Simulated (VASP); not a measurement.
Calculation: PBE GGA, VASP's PBE PAW potentials (set 64) (plane waves; VASP).

VASP input:

### INCAR
```
! general
SYSTEM =Mn3Pt
PREC   =Accurate
ENCUT  =300
LREAL  =.FALSE.   ! projection in real space or not
LASPH  =.TRUE.   ! aspherical one-centre terms

! electronic loop
EDIFF  =1E-6
NELM   =100   ! most electronic steps
ALGO   =Normal
LMAXMIX=6

! smearing
ISMEAR =-1
SIGMA  =0.1   ! width (eV)

! functional
GGA    =PE

! spin
ISPIN  =2   ! spin-polarised
MAGMOM =0.0 4.0 4.0 4.0

! ions
ISIF   =2

! output
LWAVE  =.FALSE.
LCHARG =.FALSE.
LORBIT =11
```

**POSCAR**
```
Mn3Pt
1
    3.7563400000     0.0000000000     0.0000000000
    0.0000000000     3.7563400000     0.0000000000
    0.0000000000     0.0000000000     3.7563400000
Pt Mn
1 3
Direct
  0.0000000000   0.0000000000   0.0000000000
  0.0000000000   0.5000000000   0.5000000000
  0.5000000000   0.0000000000   0.5000000000
  0.5000000000   0.5000000000   0.0000000000
```

KPOINTS:
```
Automatic mesh
0
Gamma
7 7 7
0 0 0
```

POTCAR, in this order: Pt Mn_pv (PBE.64 set). Program: vasp_std.

What VASP printed:

### OSZICAR
```
       N       E                     dE             d eps       ncg     rms          rms(c)
DAV:   1     0.435762709514E+03    0.43576E+03   -0.20265E+04  3088   0.126E+03
DAV:   2    -0.998351218463E+01   -0.44575E+03   -0.42129E+03  2856   0.401E+02
DAV:   3    -0.350429369600E+02   -0.25059E+02   -0.24125E+02  2914   0.108E+02
DAV:   4    -0.354440307739E+02   -0.40109E+00   -0.40012E+00  2985   0.138E+01
DAV:   5    -0.354503889681E+02   -0.63582E-02   -0.63579E-02  2969   0.178E+00    0.256E+01
DAV:   6    -0.338574339023E+02    0.15930E+01   -0.22516E+01  2896   0.449E+01    0.137E+01
DAV:   7    -0.336723479760E+02    0.18509E+00   -0.14781E+01  3295   0.308E+01    0.902E+00
DAV:   8    -0.329975294582E+02    0.67482E+00   -0.12837E+00  3031   0.114E+01    0.242E+00
DAV:   9    -0.329925281522E+02    0.50013E-02   -0.13846E-01  2946   0.269E+00    0.141E+00
DAV:  10    -0.330013306401E+02   -0.88025E-02   -0.10896E-02  2922   0.734E-01    0.111E+00
DAV:  11    -0.330143267609E+02   -0.12996E-01   -0.13236E-02  2963   0.766E-01    0.112E+00
DAV:  12    -0.330150404900E+02   -0.71373E-03   -0.66118E-04  2983   0.167E-01    0.111E+00
DAV:  13    -0.330204637604E+02   -0.54233E-02   -0.14057E-03  2908   0.258E-01    0.111E+00
DAV:  14    -0.330378794469E+02   -0.17416E-01   -0.12323E-01  2917   0.261E+00    0.887E-01
DAV:  15    -0.330481916364E+02   -0.10312E-01   -0.78901E-03  2853   0.755E-01    0.330E-01
DAV:  16    -0.330474713164E+02    0.72032E-03   -0.25184E-03  2917   0.396E-01    0.285E-01
DAV:  17    -0.330482915060E+02   -0.82019E-03   -0.12367E-03  2904   0.306E-01    0.610E-02
DAV:  18    -0.330483572145E+02   -0.65708E-04   -0.16157E-04  2875   0.804E-02    0.220E-02
DAV:  19    -0.330483642103E+02   -0.69958E-05   -0.13153E-05  2555   0.240E-02    0.910E-03
DAV:  20    -0.330483640358E+02    0.17451E-06   -0.10711E-06  1643   0.900E-03
   1 F= -.33048364E+02 E0= -.32949404E+02  d E =-.197919E+00  mag=     3.7742
```

**OUTCAR**
```
------------------------ aborting loop because EDIFF is reached ----------------------------------------
  FORCE on cell =-STRESS in cart. coord.  units (eV):
  Direction    XX          YY          ZZ          XY          YZ          ZX
  --------------------------------------------------------------------------------------
  Total       -5.6109846     -5.6109846     -5.6109846     -0.0000000     -0.0000000      0.0000000
  in kB     -169.6113747   -169.6113747   -169.6113747     -0.0000000     -0.0000000      0.0000000
  external PRESSURE =    -169.6113747 kB  Pullay stress =       0.0000000 kB
  volume of cell :       53.00
      direct lattice vectors                 reciprocal lattice vectors
     3.756340000  0.000000000  0.000000000     0.266216583  0.000000000  0.000000000
     0.000000000  3.756340000  0.000000000     0.000000000  0.266216583  0.000000000
     0.000000000  0.000000000  3.756340000     0.000000000  0.000000000  0.266216583
 POSITION                                       TOTAL-FORCE (eV/Angst)
 -----------------------------------------------------------------------------------
      0.00000      0.00000      0.00000         0.000000      0.000000      0.000000
      0.00000      1.87817      1.87817         0.000000      0.000000      0.000000
      1.87817      0.00000      1.87817         0.000000      0.000000      0.000000
      1.87817      1.87817      0.00000         0.000000      0.000000      0.000000
 -----------------------------------------------------------------------------------
    total drift:                                0.000000     -0.000000     -0.000000
  FREE ENERGIE OF THE ION-ELECTRON SYSTEM (eV)
  ---------------------------------------------------
  free  energy   TOTEN  =       -33.0483640358 eV

  energy  without entropy=      -32.8504447184  energy(sigma->0) =      -32.94940438

 total charge

# of ion       s       p       d       tot
------------------------------------------
    1        0.781   0.755   7.911   9.446
    2        0.342   6.295   5.029  11.666
    3        0.342   6.295   5.029  11.666
    4        0.342   6.295   5.029  11.666
--------------------------------------------------
tot          1.807  19.640  22.998  44.445

 magnetization (x)

# of ion       s       p       d       tot
------------------------------------------
    1       -0.023  -0.041   0.007  -0.056
    2        0.001  -0.001   1.255   1.256
    3        0.001  -0.001   1.255   1.256
    4        0.001  -0.001   1.255   1.256
--------------------------------------------------
tot         -0.019  -0.043   3.773   3.710
```
(Selected blocks of OUTCAR.)

At this cut-off the stress carries a Pulay error, which pulls relaxed volumes low. The moments were started parallel, and other spin orders were not tried in this run.

The structure comes from a measured Mn3Pt entry of the Crystallography Open Database, whose conditions weren't checked. The cell was not relaxed at this level, and its volume differs by -5.9 % from the start's.
